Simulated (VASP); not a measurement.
Data:

```
CdS
1.0
    2.04101    -3.53513     0.00000
    2.04101     3.53513     0.00000
    0.00000     0.00000     6.63116
Cd S
2 2
Direct
  0.66667   0.33333   0.50002
  0.33333   0.66667   0.00002
  0.66667   0.33333   0.87698
  0.33333   0.66667   0.37698
```

Level of theory: LDA (Ceperley-Alder, Perdew-Zunger), VASP's LDA PAW potentials (set 64) (plane waves; VASP). Run with 480 eV cut-off, 12×12×6 Γ-centred mesh, Gaussian smearing of 0.050 eV, potentials Cd S.

Each row applies one change to this cell, which was relaxed at other settings and keeps the small stress of the first row; at a fixed cut-off the stress holds a Pulay part, so it need not integrate to ΔE exactly. Stress is in GPa, positive when the cell is compressed; gaps are those on the k-mesh, and 0.00 means metallic.

| change | ΔE (meV/atom) | σxx | σyy | σzz | largest shear component, with its sign (GPa) | gap (eV) |
|---|---|---|---|---|---|---|
| none | 0.0 | 0.24 | 0.24 | 0.37 | 0.00 | 1.06 |
| atom 4 (S) moved by 0.020 Å along x | 0.3 | 0.25 | 0.24 | 0.37 | 0.25 | 1.05 |
| atom 4 (S) moved by -0.020 Å along x | 0.3 | 0.25 | 0.24 | 0.37 | -0.25 | 1.05 |
| atom 4 (S) moved by 0.040 Å along x | 1.3 | 0.29 | 0.26 | 0.38 | 0.51 | 1.05 |
| atom 4 (S) moved by -0.040 Å along x | 1.3 | 0.29 | 0.26 | 0.38 | -0.51 | 1.05 |
| atom 4 (S) moved by 0.070 Å along x | 3.9 | 0.41 | 0.32 | 0.42 | 0.89 | 1.05 |
| atom 4 (S) moved by -0.070 Å along x | 3.9 | 0.40 | 0.31 | 0.41 | -0.89 | 1.05 |
| atom 4 (S) moved by 0.100 Å along x | 8.0 | 0.55 | 0.37 | 0.43 | 1.28 | 1.05 |
| atom 4 (S) moved by -0.100 Å along x | 8.0 | 0.55 | 0.37 | 0.43 | -1.28 | 1.05 |
| atom 4 (S) moved by 0.140 Å along x | 15.7 | 0.83 | 0.48 | 0.47 | 1.81 | 1.06 |
| atom 4 (S) moved by -0.140 Å along x | 15.7 | 0.83 | 0.48 | 0.47 | -1.81 | 1.06 |
| atom 4 (S) moved by 0.180 Å along x | 26.2 | 1.21 | 0.64 | 0.55 | 2.36 | 1.06 |
| atom 4 (S) moved by -0.180 Å along x | 26.2 | 1.21 | 0.64 | 0.55 | -2.36 | 1.06 |

Failed runs are left out, and for metals the shear rows, which the mesh's noise covers.

The compound is CdS in the wurtzite structure.
